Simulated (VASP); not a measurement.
# Cd2CuO3 (P6/mmm) in VASP: notebook, part 2 of 2

VASP 6.6.1. The steps go on from the part before.

## Step 5: Relaxation of cell and atoms, PBE

This run uses another cell than the first one, of 17.91 Å³/atom, 1.204 times its volume.

INCAR reads:

```
PREC     = Normal         # precision mode
ENCUT    = 520            # plane-wave cutoff, eV
EDIFF    = 1E-4           # SCF threshold, eV
ISMEAR   = 0              # smearing method
SIGMA    = 0.15           # smearing width, eV
LREAL    = False          # projectors in reciprocal space
LASPH    = True           # aspherical terms in the spheres
NELM     = 60             # most SCF steps
ALGO     = Fast           # electronic algorithm
ISIF     = 3              # what is computed and relaxed
LWAVE    = False          # write WAVECAR
LCHARG   = False          # write CHGCAR
GGA      = PE             # functional
IBRION   = 2              # ionic algorithm
NSW      = 24             # ionic steps
EDIFFG   = -0.08          # ionic threshold
```

KPOINTS reads:

```
Automatic mesh
0
Gamma
  4 4 2
```

POSCAR reads:

```
Cd2CuO3
1.0
    4.2122670800      0.0000000000      0.0000000000
   -2.1061335400      3.6479303000      0.0000000000
    0.0000000000      0.0000000000      6.9915158200
Cd Cu O
2 1 3
Direct
    0.3333333300      0.6666666700      0.0000000000
    0.6666666700      0.3333333300      0.0000000000
    0.0000000000      0.0000000000      0.5000000000
    0.5000000000      0.0000000000      0.5000000000
    0.0000000000      0.5000000000      0.5000000000
    0.5000000000      0.5000000000      0.5000000000
```

Potentials or basis: VASP PAW PBE potentials, release 64 (Cd, Cu, O).

On the command line:

```console
cat potpaw_PBE.64/Cd/POTCAR potpaw_PBE.64/Cu/POTCAR potpaw_PBE.64/O/POTCAR > POTCAR
mpirun -np 1 vasp_std > vasp.out
```

OUTCAR:

```text
PREC = Normal
   ENCUT = 520
   EDIFF = 1E-4
   ISMEAR = 0
   LREAL = False
   LASPH = True
   NELM = 60
   ISIF = 3
   GGA = PE
   IBRION = 2
   NSW = 24
   EDIFFG = -0.08

 ion  position               nearest neighbor table
   1  0.333  0.667  0.000-   2 2.43   2 2.43   2 2.43
   2  0.667  0.333  0.000-   1 2.43   1 2.43   1 2.43
   3  0.000  0.000  0.500-   4 2.11   4 2.11   6 2.11   5 2.11   5 2.11   6 2.11
   4  0.500  0.000  0.500-   3 2.11   3 2.11
   5  0.000  0.500  0.500-   3 2.11   3 2.11
   6  0.500  0.500  0.500-   3 2.11   3 2.11

  LATTYP: Found a hexagonal cell.
 ALAT       =     4.2122670800
 C/A-ratio  =     1.6597987941

  Lattice vectors:

 A1 = (   4.2122670800,   0.0000000000,   0.0000000000)
 A2 = (  -2.1061335400,   3.6479303000,   0.0000000000)
[... 178 lines left out ...]
  Total        7.4832809      7.4832809     -3.4333014      0.0000000     -0.0000000      0.0000000
  in kB      111.6011970    111.6011970    -51.2022132      0.0000000     -0.0000000      0.0000000
  external PRESSURE =      57.3333936 kB  Pullay stress =       0.0000000 kB
[... 662 lines left out ...]
     30       9.2172      0.00000
     31       9.8313      0.00000

[... ionic steps 4 to 18 ...]

--------------------------------------- Ionic step       19  -------------------------------------------

 number of electron      53.0000010 magnetization

------------------------ aborting loop because EDIFF is reached ----------------------------------------
[... 75 lines left out ...]
--------------------------------------- Ionic step       21  -------------------------------------------

 number of electron      53.0000010 magnetization

 Free energy of the ion-electron system (eV)
  ---------------------------------------------------
  ext. energy  EPLUGINS =         0.00000000
  ---------------------------------------------------
  free energy    TOTEN  =       -20.20407802 eV

  energy without entropy =      -20.15680635  energy(sigma->0) =      -20.18044219

 E-fermi :   2.5411     XC(G=0): -11.1210

 val. band max:        2.4221123454   @ k =   0.5000   0.0000   0.5000
 cond. band min:       2.5664248235   @ k =   0.2500   0.2500   0.5000
 fundamental gap:      0.1443124780
 Fermi energy:         2.5411143281
[... 303 lines left out ...]
  FREE ENERGIE OF THE ION-ELECTRON SYSTEM (eV)
  ---------------------------------------------------
  free  energy   TOTEN  =       -20.2040780229 eV

  energy  without entropy=      -20.1568063540  energy(sigma->0) =      -20.18044219

 reached required accuracy - stopping structural energy minimisation
```

OSZICAR:

```text
N       E                     dE             d eps       ncg     rms          rms(c)
DAV:   1     0.553500615340E+03    0.55350E+03   -0.26244E+04   496   0.184E+03
DAV:   2     0.485918719529E+02   -0.50491E+03   -0.48699E+03   568   0.470E+02
DAV:   3    -0.199942361850E+02   -0.68586E+02   -0.65990E+02   641   0.161E+02
[... 323 lines left out ...]
RMM:   5    -0.202064141570E+02    0.47290E-01   -0.51906E-02   575   0.148E+00    0.547E-01
RMM:   6    -0.202050123583E+02    0.14018E-02   -0.76196E-03   540   0.594E-01    0.281E-01
RMM:   7    -0.202047354647E+02    0.27689E-03   -0.11843E-02   569   0.605E-01    0.202E-01
RMM:   8    -0.202040482519E+02    0.68721E-03   -0.12285E-03   410   0.250E-01    0.425E-02
RMM:   9    -0.202040780229E+02   -0.29771E-04   -0.48963E-04   363   0.132E-01
  21 F= -.20204078E+02 E0= -.20180442E+02  d E =-.733042E-01
```

It took 5.4 min on 1 thread of Intel Xeon Platinum 8259CL at 2.50GHz (Skylake/Cascade Lake), shared host; peak memory 0.18 GiB.

Results:

```yaml
Free_energy: -20.2041 eV
Relaxed_volume: 13.43 Å³/atom
Relaxed_cell: a = 5.230 Å, b = 5.230 Å, c = 3.402 Å, α = 90.00°, β = 90.00°, γ = 120.00°
Space_group_after_relaxing_to_0.05_Å: P6/mmm (No. 191)
Energy_gained_by_relaxing: 845.3 meV/atom
Ionic_steps: 21
Pressure_after_relaxing: 0.5 GPa
Band_gap_on_the_k_mesh: none (metal or under the smearing width)
```

The path:
| step | energy change (eV) | largest force (eV/Å) | pressure (GPa) | volume (Å³) |
| --- | --- | --- | --- | --- |
| 1 | 0.0000 | 0.0000 | 5.73 | 107.43 |
| 2 | -0.3850 | 0.0000 | -4.41 | 117.42 |
| 3 | -0.3936 | 0.0000 | -2.86 | 115.84 |
| 4 | -0.5718 | 0.0000 | -2.39 | 111.85 |
| 5 | -1.1130 | 0.0000 | -1.85 | 99.67 |
| 6 | 54.4131 | 0.0000 | 23.85 | 74.32 |
| 7 | 6.9191 | 0.0000 | 25.31 | 74.12 |
| 8 | -2.3466 | 0.0000 | 16.55 | 73.53 |
| 9 | -2.9694 | 0.0000 | 18.12 | 72.31 |
| 10 | -3.0942 | 0.0000 | 24.31 | 69.78 |
| 11 | -3.1059 | 0.0000 | 28.20 | 68.67 |
| 12 | -3.0558 | 0.0000 | 36.77 | 66.40 |
| 13 | -3.1059 | 0.0000 | 32.00 | 67.71 |
| 14 | -3.2626 | 0.0000 | 29.63 | 68.16 |
| 15 | -3.6928 | 0.0000 | 24.42 | 69.50 |
| 16 | -4.3584 | 0.0000 | 18.61 | 72.13 |
| 17 | -4.9776 | 0.0000 | 7.97 | 77.14 |
| 18 | -4.9971 | 0.0000 | 4.82 | 78.48 |
| 19 | -4.9984 | 0.0000 | 5.27 | 78.29 |
| 20 | -5.0294 | 0.0000 | 4.54 | 78.87 |
| 21 | -5.0717 | 0.0000 | 0.50 | 80.60 |

Final structure:
```
CELL_PARAMETERS angstrom
5.23050 0.00000 0.00000
-2.61525 4.52974 0.00000
0.00000 0.00000 3.40193
ATOMIC_POSITIONS crystal
Cd 0.33333 0.66667 0.00000
Cd 0.66667 0.33333 0.00000
Cu 0.00000 0.00000 0.50000
O 0.50000 0.00000 0.50000
O 0.00000 0.50000 0.50000
O 0.50000 0.50000 0.50000
```

Levels at points of the mesh, in eV from the Fermi level:
```
           k point  band 24  band 25  band 26  band 27  band 28  band 29
(0.00, 0.00, 0.00)    -0.61    -0.54    -0.54    -0.35    -0.35     2.89
(0.50, 0.00, 0.00)    -0.99    -0.87    -0.51     0.08     1.78     2.02
(0.00, 0.00, 0.50)    -1.07    -0.51     0.16     0.16     2.28     2.82
(0.50, 0.00, 0.50)    -1.08    -0.82    -0.12     0.17     2.22     4.28
```

Caveat: the k mesh is coarse (spacing up to 0.45 Å⁻¹), so the values aren't converged; the volume moved by over 15 % at a fixed basis, so the end points are rough; an odd number of electrons without spin polarisation forces a metal; a magnetic or distorted state may lie lower; the run has no spin polarisation; semilocal functionals often make such compounds metallic where correlation or magnetic order opens a gap, which also shifts bond lengths; the relaxation stopped at a loose force limit of 0.08 eV/Å, so its end isn't a converged minimum. With open d or f shells a metallic result of PBE can be an artefact of self-interaction; +U or a hybrid may open a gap.

## Step 6: Relaxation of cell and atoms, PBE

This run uses another cell than the first one, of 12.63 Å³/atom, 0.849 times its volume.

INCAR is that of step 5.

KPOINTS reads:

```
Automatic mesh
0
Gamma
  4 4 3
```

POSCAR reads:

```
Cd2CuO3
1.0
    3.5716134400      0.0000000000      0.0000000000
    0.0000000000      3.5716134400      0.0000000000
    0.0000000000      0.0000000000      5.9411503500
Cd Cu O
2 1 3
Direct
    0.5000000000      0.0000000000      0.2671410100
    0.0000000000      0.5000000000      0.7328589900
    0.5000000000      0.5000000000      0.0000000000
    0.0000000000      0.0000000000      0.0000000000
    0.5000000000      0.0000000000      0.6756250300
    0.0000000000      0.5000000000      0.3243749700
```

Potentials or basis: VASP PAW PBE potentials, release 64 (Cd, Cu, O).

On the command line:

```console
cat potpaw_PBE.64/Cd/POTCAR potpaw_PBE.64/Cu/POTCAR potpaw_PBE.64/O/POTCAR > POTCAR
mpirun -np 1 vasp_std > vasp.out
```

OUTCAR:

```text
PREC = Normal
   ENCUT = 520
   EDIFF = 1E-4
   ISMEAR = 0
   LREAL = False
   LASPH = True
   NELM = 60
   ISIF = 3
   GGA = PE
   IBRION = 2
   NSW = 24
   EDIFFG = -0.08

 ion  position               nearest neighbor table
   1  0.500  0.000  0.267-   3 2.39   4 2.39   3 2.39   4 2.39   5 2.43   6 2.55   6 2.55   6 2.55
                             6 2.55   2 3.75   2 3.75   2 3.75   2 3.75
   2  0.000  0.500  0.733-   3 2.39   4 2.39   4 2.39   3 2.39   6 2.43   5 2.55   5 2.55   5 2.55
                             5 2.55   1 3.75   1 3.75   1 3.75   1 3.75
   3  0.500  0.500  0.000-   1 2.39   2 2.39   1 2.39   2 2.39
   4  0.000  0.000  0.000-   1 2.39   2 2.39   2 2.39   1 2.39
   5  0.500  0.000  0.676-   1 2.43   2 2.55   2 2.55   2 2.55   2 2.55
   6  0.000  0.500  0.324-   2 2.43   1 2.55   1 2.55   1 2.55   1 2.55

  LATTYP: Found a simple tetragonal cell.
 ALAT       =     3.5716134400
 C/A-ratio  =     1.6634359932

  Lattice vectors:

 A1 = (   3.5716134400,   0.0000000000,   0.0000000000)
 A2 = (   0.0000000000,   3.5716134400,   0.0000000000)
 A3 = (   0.0000000000,   0.0000000000,   5.9411503500)

Analysis of symmetry for initial positions (statically):
=====================================================================
 Subroutine PRICEL returns:
 Original cell was already a primitive cell.

 Routine SETGRP: Setting up the symmetry group for a
 simple tetragonal supercell.

 Subroutine GETGRP returns: Found  8 space group operations
 (whereof  8 operations were pure point group operations)
 out of a pool of 16 trial point group operations.

The static configuration has the point symmetry D_2d.

Analysis of symmetry for dynamics (positions and initial velocities):
=====================================================================
 Subroutine PRICEL returns:
 Original cell was already a primitive cell.

 Routine SETGRP: Setting up the symmetry group for a
 simple tetragonal supercell.

 Subroutine GETGRP returns: Found  8 space group operations
 (whereof  8 operations were pure point group operations)
 out of a pool of 16 trial point group operations.

The dynamic configuration has the point symmetry D_2d.
[... 120 lines left out ...]
   LHFCALC =     F    Hartree Fock is set to
   AEXX    =    0.0000 exact exchange contribution
   IVDW    =     0    specifies the selected vdW correction
   LEPSILON=     F    determine dielectric tensor
   LRPA    =     F    only Hartree local field effects (RPA)
 conjugate gradient relaxation of ions
 non-spin polarized calculation
 RMM-DIIS sequential band-by-band and
 Gauss-broadening in eV      SIGMA  =   0.15
  energy-cutoff  :      520.00
  volume of cell :       75.79
 maximum number of plane-waves:      2054
   NGX = 13   NGY = 13   NGZ = 23

--------------------------------------- Ionic step        1  -------------------------------------------

 number of electron      52.9999994 magnetization

 Free energy of the ion-electron system (eV)
  ---------------------------------------------------
  ext. energy  EPLUGINS =         0.00000000
  ---------------------------------------------------
  free energy    TOTEN  =       -20.29312966 eV

  energy without entropy =      -20.19967345  energy(sigma->0) =      -20.24640156

------------------------ aborting loop because EDIFF is reached ----------------------------------------

  FORCE on cell =-STRESS in cart. coord.  units (eV):
  Direction    XX          YY          ZZ          XY          YZ          ZX
  --------------------------------------------------------------------------------------
  -------------------------------------------------------------------------------------
  Total       -1.0926142     -1.0926142      5.9764113      0.0000000      0.0000000      0.0000000
  in kB      -23.0981907    -23.0981907    126.3431258      0.0000000      0.0000000      0.0000000
  external PRESSURE =      26.7155815 kB  Pullay stress =       0.0000000 kB
[... 101 lines left out ...]
  FREE ENERGIE OF THE ION-ELECTRON SYSTEM (eV)
  ---------------------------------------------------
  free  energy   TOTEN  =       -21.8013297593 eV

  energy  without entropy=      -21.7233074690  energy(sigma->0) =      -21.76231861

[... ionic steps 4 to 13 ...]

--------------------------------------- Ionic step       14  -------------------------------------------

 number of electron      53.0000102 magnetization

------------------------ aborting loop because EDIFF is reached ----------------------------------------
[... 75 lines left out ...]
--------------------------------------- Ionic step       16  -------------------------------------------

 number of electron      53.0000146 magnetization

 Free energy of the ion-electron system (eV)
  ---------------------------------------------------
  ext. energy  EPLUGINS =         0.00000000
  ---------------------------------------------------
  free energy    TOTEN  =       -23.16245584 eV

  energy without entropy =      -23.12781323  energy(sigma->0) =      -23.14513453

 E-fermi :   2.6795     XC(G=0): -11.6881

 val. band max:        2.5694707678   @ k =   0.0000   0.0000   0.0000
 cond. band min:       2.7420609836   @ k =   0.2500   0.0000   0.3333
 fundamental gap:      0.1725902158
 Fermi energy:         2.6794707664

 k-point     1 :       0.0000    0.0000    0.0000
  band No.  band energies     occupation
      1     -15.1050      2.00000
      2     -14.5736      2.00000
      3     -14.3027      2.00000
      4      -4.8865      2.00000
      5      -4.7591      2.00000
      6      -4.5885      2.00000
[... 430 lines left out ...]
  FREE ENERGIE OF THE ION-ELECTRON SYSTEM (eV)
  ---------------------------------------------------
  free  energy   TOTEN  =       -23.1624558379 eV

  energy  without entropy=      -23.1278132302  energy(sigma->0) =      -23.14513453

 reached required accuracy - stopping structural energy minimisation
```

OSZICAR:

```text
N       E                     dE             d eps       ncg     rms          rms(c)
DAV:   1     0.533986063382E+03    0.53399E+03   -0.26943E+04   744   0.207E+03
DAV:   2     0.308090826358E+02   -0.50318E+03   -0.48856E+03   800   0.498E+02
DAV:   3    -0.262248801582E+02   -0.57034E+02   -0.55212E+02   905   0.162E+02
[... 192 lines left out ...]
DAV:   1    -0.231629735492E+02   -0.94050E-03   -0.42743E-01   744   0.425E+00    0.264E-01
RMM:   2    -0.231638087986E+02   -0.83525E-03   -0.84180E-03   813   0.105E+00    0.441E-01
RMM:   3    -0.231625735942E+02    0.12352E-02   -0.27114E-03   731   0.590E-01    0.139E-01
RMM:   4    -0.231624671567E+02    0.10644E-03   -0.79851E-04   593   0.224E-01    0.728E-02
RMM:   5    -0.231624558379E+02    0.11319E-04   -0.94206E-05   393   0.107E-01
  16 F= -.23162456E+02 E0= -.23145135E+02  d E =-.166455E+00
```

Wall time 3.5 min (1 thread of Intel Xeon Platinum 8259CL at 2.50GHz (Skylake/Cascade Lake), shared host); peak memory 0.16 GiB.

Results:

```
Free energy                            : -23.1625 eV
Relaxed volume                         : 12.29 Å³/atom
Relaxed cell                           : a = 3.146 Å, b = 3.146 Å, c = 7.450 Å, α = 90.00°, β = 90.00°, γ = 90.00°
Space group after relaxing (to 0.05 Å) : P-4m2 (No. 115)
Energy gained by relaxing              : 478.2 meV/atom
Ionic steps                            : 16
Pressure after relaxing                : -0.3 GPa
Largest force after relaxing           : 0.071 eV/Å
Band gap on the k mesh                 : none (metal or under the smearing width)
```

Forces on the atoms (eV/Å):
```
Cd   0.000  0.000  0.003
Cd   0.000  0.000 -0.003
Cu   0.000  0.000  0.000
O    0.000  0.000  0.000
O    0.000  0.000 -0.071
O    0.000  0.000  0.071
```

The path:
```tsv
step	energy change (eV)	largest force (eV/Å)	pressure (GPa)	volume (Å³)
1	0.0000	3.3159	2.67	75.79
2	-1.0696	1.4397	-5.80	78.04
3	-1.5082	0.3241	-8.74	79.95
4	-1.2214	2.7179	-5.64	83.51
5	-1.5605	0.8627	-8.94	81.16
6	-2.2606	1.6712	0.74	74.67
7	-2.3046	2.0338	6.00	72.40
8	-2.5674	0.9574	4.52	73.53
9	-2.5964	1.1161	5.20	73.32
10	-2.6993	0.5745	-4.66	77.30
11	-2.7029	0.6695	-2.85	76.59
12	-2.7912	0.4730	-1.58	75.62
13	-2.8493	0.2484	-0.87	74.64
14	-2.8458	0.3209	1.83	72.68
15	-2.8689	0.0852	0.31	73.81
16	-2.8693	0.0707	-0.30	73.72
```

Final structure:
```
CELL_PARAMETERS angstrom
3.14572 0.00000 0.00000
0.00000 3.14572 0.00000
0.00000 0.00000 7.45000
ATOMIC_POSITIONS crystal
Cd 0.50000 0.00000 0.32115
Cd 0.00000 0.50000 0.67885
Cu 0.50000 0.50000 0.00000
O 0.00000 0.00000 0.00000
O 0.50000 0.00000 0.64846
O 0.00000 0.50000 0.35154
```

Levels at points of the mesh, in eV from the Fermi level:
| k point | band 23 | band 24 | band 25 | band 26 | band 27 | band 28 | band 29 | band 30 | band 31 |
| --- | --- | --- | --- | --- | --- | --- | --- | --- | --- |
| (0.00, 0.00, 0.00) | -1.57 | -1.48 | -1.32 | -1.32 | -0.77 | -0.11 | 3.30 | 4.18 | 7.89 |
| (0.50, 0.00, 0.00) | -0.45 | -0.39 | 0.08 | 0.12 | 0.94 | 3.55 | 5.18 | 5.26 | 6.84 |
| (0.50, 0.50, 0.00) | -1.27 | -1.27 | -1.17 | -1.16 | -0.99 | 3.96 | 4.64 | 4.64 | 7.44 |

Caveat: the k mesh is coarse (spacing up to 0.44 Å⁻¹), so the values aren't converged; an odd number of electrons without spin polarisation forces a metal; a magnetic or distorted state may lie lower; the run has no spin polarisation; semilocal functionals often make such compounds metallic where correlation or magnetic order opens a gap, which also shifts bond lengths; the relaxation stopped at a loose force limit of 0.08 eV/Å, so its end isn't a converged minimum. With open d or f shells a metallic result of PBE can be an artefact of self-interaction; +U or a hybrid may open a gap.

## Step 7: Summary

```tsv
k mesh	gap on the mesh (eV)	pressure (GPa)	relaxed volume (Å³/atom)	largest force (eV/Å)
3 × 3 × 4	none	0.0	14.70	-
4 × 4 × 2	none	0.5	13.43	-
5 × 5 × 2	none	-0.5	-	0.02
4 × 4 × 3	none	-0.3	12.29	0.07
```

Alike in all rows: task relaxation of cell and atoms; level PBE; potentials or basis VASP PAW PBE potentials, release 64 (Cd, Cu, O); no spin polarisation; cell relaxed; cutoff (eV) 520; smearing gaussian 0.15 eV; the mesh is coarse, so values aren't converged.

Caveats: all runs use coarse meshes; an odd number of electrons without spin polarisation forces a metal; a magnetic or distorted state may lie lower; the run has no spin polarisation; semilocal functionals often make such compounds metallic where correlation or magnetic order opens a gap, which also shifts bond lengths; the relaxation stopped at a loose force limit of 0.08 eV/Å, so its end isn't a converged minimum; the volume moved by over 15 % at a fixed basis, so the end points are rough (some runs).

Absolute energies hang on the potentials; compare differences alone.
